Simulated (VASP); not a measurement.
VASP runs on Ir$_{2}$RbAs$_{2}$ (space group I4/mmm) share one base input (LDA (Ceperley-Alder, Perdew-Zunger), plane waves, VASP's LDA PAW potentials (set 64)) and change the settings named in each case.

**KPOINTS**
```
Automatic mesh
0
Gamma
6 6 6
0 0 0
```

### POSCAR
```
Rb(AsIr)2
7.5718380
 -0.2663824820   0.2663824820   0.9263264745
  0.2663824820  -0.2663824820   0.9263264745
  0.2663824820   0.2663824820  -0.9263264745
Rb As Ir
1 2 2
direct
  0.0000000000   0.0000000000   0.0000000000
  0.3488000000   0.3488000000   0.0000000000
  0.6512000000   0.6512000000   0.0000000000
  0.7500000000   0.2500000000   0.5000000000
  0.2500000000   0.7500000000   0.5000000000
```

### INCAR
```
ENCUT=300
EDIFF=1E-6
SIGMA=0.272   ! width (eV)
PREC=Accurate
ISIF=2
LMAXMIX=6   ! l cut-off of mixed one-centre charges
ALGO=Normal
SYSTEM=Rb(AsIr)2
LCHARG=.False.
LREAL=.False.   ! projection in real space or not
ISMEAR=0   ! Gaussian
LASPH=.True.   ! aspherical one-centre terms
NELM=100   ! most electronic steps
LWAVE=.False.
```

POTCAR, in this order: Rb_sv As Ir (LDA.64 set). Program: vasp_std.

| change | E(σ→0) (eV/atom) | pressure (GPa) | largest force (eV/Å) | −TS (eV) |
|---|---|---|---|---|
| base run | -6.9344 | -3.85 | 0.090 | -0.0533 |
| GGA = PS, POTCAR Rb_sv As Ir (PBE.64 set) | -6.5934 | (withheld) | (withheld) | -0.0527 |
| GGA_COMPAT = .FALSE., LNONCOLLINEAR = .TRUE., LSORBIT = .TRUE., MAGMOM = 0.0 0.0 0.0 0.0 0.0 0.0 0.0 0.0 0.0 0.0 0.0 0.0 0.0 0.0 0.0, program vasp_ncl | -7.0819 | (withheld) | (withheld) | -0.0565 |
| KPOINTS 8×8×8 Γ-centred mesh | -6.9343 | -3.82 | 0.109 | -0.0567 |

Task: Fill in the missing entries.

Result: 
- GGA_COMPAT = .FALSE., LNONCOLLINEAR = .TRUE., LSORBIT = .TRUE., MAGMOM = 0.0 0.0 0.0 0.0 0.0 0.0 0.0 0.0 0.0 0.0 0.0 0.0 0.0 0.0 0.0, program vasp_ncl, pressure (GPa): -3.65
- GGA_COMPAT = .FALSE., LNONCOLLINEAR = .TRUE., LSORBIT = .TRUE., MAGMOM = 0.0 0.0 0.0 0.0 0.0 0.0 0.0 0.0 0.0 0.0 0.0 0.0 0.0 0.0 0.0, program vasp_ncl, largest force (eV/Å): 0.030
- GGA = PS, POTCAR Rb_sv As Ir (PBE.64 set), pressure (GPa): -1.50
- GGA = PS, POTCAR Rb_sv As Ir (PBE.64 set), largest force (eV/Å): 0.111

Energies of different potentials or functionals have different zeros.  Unless said otherwise, spin-orbit coupling is left out, though it shifts the bands of the heavy elements here. At 300 eV the pressure can carry a Pulay error. The k-mesh alone moves −TS as much as the functional or spin-orbit coupling does, so those shifts carry no meaning here. The largest force also depends on the mesh (0.090 against 0.109 eV/Å), and under PBEsol it points the opposite way to the base run's.

Left out are runs that ran out of time, are held back, or changed the cell or the kind of run, fixed moments of cells without a moment, rows past the twelfth, gaps on odd meshes, pressures of charged cells and columns that move by less than the noise.

The structure comes from a computed database's Ir2RbAs2 entry (I4/mmm); how it stands against other phases isn't given here. The cell was not relaxed at this level, forces remain on its atoms, its lattice was scaled by up to 2.5 %.
